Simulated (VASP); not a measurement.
```xyz
6
Lattice="4.6023 0.0000 0.0000 0.0000 4.6023 0.0000 0.0000 0.0000 2.9602" Properties=species:S:1:pos:R:3 pbc="T T T"
Ti     4.6023     0.0000     0.0000
Ti     2.3012     2.3012     1.4801
O      1.4015     1.4015     2.9602
O      3.7026     0.8997     1.4801
O      0.8997     3.7026     1.4801
O      3.2009     3.2009     0.0000
```

These are r2SCAN meta-GGA, VASP's PBE PAW potentials (set 64) (plane waves; VASP 6.6.1) values and carry that method's errors. Settings: 600 eV cut-off, 8×8×10 Γ-centred mesh, Gaussian smearing of 0.050 eV, potentials Ti_sv O.

Each row applies one change to this cell, which was relaxed at other settings and keeps the small stress of the first row; at a fixed cut-off the stress holds a Pulay part, so it need not integrate to ΔE exactly. Stress is in GPa, positive when the cell is compressed; gaps are those on the k-mesh, and 0.00 means metallic.

```
change                                            ΔE (meV/atom)    σxx    σyy    σzz  largest shear component, with its sign (GPa)  largest force (eV/Å)  gap (eV)
------------------------------------------------  -------------  -----  -----  -----  --------------------------------------------  --------------------  --------
none                                                        0.0  -0.24  -0.24  -0.15                                          0.00                 0.008      2.21
shear strain γ_xy = +0.5 % with the ions relaxed            0.2  -0.21  -0.21  -0.12                                         -1.18                 0.001      2.21
shear strain γ_xy = -0.5 % with the ions relaxed            0.2  -0.21  -0.21  -0.12                                          1.18                 0.001      2.21
shear strain γ_xy = -1.5 % with the ions relaxed            1.7  -0.14  -0.14  -0.06                                          3.54                 0.001      2.22
shear strain γ_xy = +2.5 % with the ions relaxed            4.8  -0.01  -0.01   0.05                                         -5.90                 0.002      2.20
shear strain γ_xy = -2.5 % with the ions relaxed            4.8  -0.01  -0.01   0.05                                          5.90                 0.002      2.20
shear strain γ_xy = +3.0 % with the ions relaxed            6.9   0.09   0.09   0.12                                         -7.08                 0.002      2.19
shear strain γ_xy = -3.0 % with the ions relaxed            6.9   0.09   0.09   0.12                                          7.08                 0.002      2.19
```

Failed runs are left out, and for metals the shear rows, which the mesh's noise covers.

The compound is TiO2 in the rutile structure.
